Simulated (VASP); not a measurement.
A VASP 6.6.1 relaxation on YN

INCAR

```
LWAVE = .FALSE.
ENCUT = 600
PREC = Accurate
ISMEAR = -1
NELM = 51
IBRION = 2
NSW = 30
SIGMA = 0.02
EDIFFG = -5E-3
EDIFF = 1E-7
MAGMOM = 1
LASPH = .TRUE.
ISPIN = 2
NBANDS = 15
LCHARG = .FALSE.
ISIF = 3
GGA = CA
LREAL = .FALSE.
```

KPOINTS

```
KPOINTS created by Atomic Simulation Environment
0
Gamma
8 8 8
0 0 0
```

POSCAR

```
Y  N
 1.0000000000000000
     0.0000000000000000    2.4531870892227805    2.4531870892227805
     2.4531870892227805    0.0000000000000000    2.4531870892227805
     2.4531870892227805    2.4531870892227805    0.0000000000000000
 Y   N
   1   1
Cartesian
 -0.0000000000000000  0.0000000000000000  0.0000000000000000
  2.4531870892227805  2.4531870892227805  2.4531870892227805
```

The recommended LDA PAW datasets give the neutral cell 16 valence electrons.

Command

```
mpirun -np 1 vasp_std
```

Standard output (part)

```
POSCAR found type information on POSCAR Y N
 POSCAR found :  2 types and       2 ions
|     EEEEEEE  RRRRRR   RRRRRR   OOOOOOO  RRRRRR      ###     ###     ###     |
|     E        R     R  R     R  O     O  R     R     ###     ###     ###     |
|     E        R     R  R     R  O     O  R     R     ###     ###     ###     |
|     EEEEE    RRRRRR   RRRRRR   O     O  RRRRRR       #       #       #      |
|     E        R    R   R    R   O     O  R    R      ###     ###     ###     |
|     EEEEEEE  R     R  R     R  OOOOOOO  R     R     ###     ###     ###     |
|     ERROR: You have set 1 value(s) for MAGMOM; however for                  |
|     spin-polarized calculations (ISPIN=2), MAGMOM has to be a list of       |
|     NIONS values. NIONS=2 in your calculation.                              |
|       ---->  I REFUSE TO CONTINUE WITH THIS SICK JOB ... BYE!!! <----       |
```

VASP stopped before the first electronic step.

Problem. What is wrong with this input?

Solution. Too few starting moments. VASP stopped before the first electronic step.

Cost: the VASP run behind this (2 atoms in its input) lasted 0.8 s of wall time on one MPI rank of Intel Xeon Platinum 8488C. The host was shared with other jobs, which can slow a run.
